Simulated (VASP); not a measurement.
VASP runs on Ir (strained fcc) share one base input (PBE GGA, plane waves, VASP's PBE PAW potentials (set 64)) and change the settings named in each case.

File KPOINTS:
```
Automatic mesh
0
Gamma
15 15 15
0 0 0
```

**INCAR**
```
! general
SYSTEM =Ir
PREC   =Accurate
ENCUT  =400
LREAL  =F
LASPH  =T

! electronic loop
EDIFF  =1E-6
NELM   =100
ALGO   =Normal
LMAXMIX=6

! smearing
ISMEAR =1
SIGMA  =0.1

! functional
GGA    =PE

! ions
ISIF   =2

! output
LWAVE  =F
LCHARG =F
```

File POSCAR:
```
Ir
1
    0.0000000000     1.9130300000     1.9006810000
    1.8644190000     0.0000000000     1.9006810000
    1.8644190000     1.9130300000     0.0000000000
Ir
1
Direct
  0.0000000000   0.0000000000   0.0000000000
```

POTCAR, in this order: Ir (PBE.64 set). Program: vasp_std.

```csv
change,E(σ→0) (eV/atom),pressure (GPa),−TS (eV),plane waves
base run,-8.7691,28.52,-0.0003,263
ENCUT = 150,[?],[?],[?],[?]
ENCUT = 250,-8.7770,28.13,-0.0003,130
ENCUT = 300,[?],[?],[?],[?]
ENCUT = 350,-8.7685,28.18,-0.0003,210
ENCUT = 450,-8.7690,28.43,-0.0003,306
ENCUT = 600,-8.7694,28.54,-0.0003,467
```

Question: Some entries are withheld; supply them.

Answer: 
- ENCUT = 300, E(σ→0) (eV/atom): -8.7703
- ENCUT = 300, pressure (GPa): 27.51
- ENCUT = 300, −TS (eV): -0.0003
- ENCUT = 300, plane waves: 169
- ENCUT = 150, E(σ→0) (eV/atom): -8.4662
- ENCUT = 150, pressure (GPa): -113.28
- ENCUT = 150, −TS (eV): -0.0001
- ENCUT = 150, plane waves: 61

The pressure carries an error from the finite plane-wave basis (Pulay stress), which is huge at ENCUT = 150 and still visible at 250, 300 and 350.

The crystal is fcc Ir with its lattice strained from cubic to orthorhombic (space group Fmmm). The cell was not relaxed at this level.
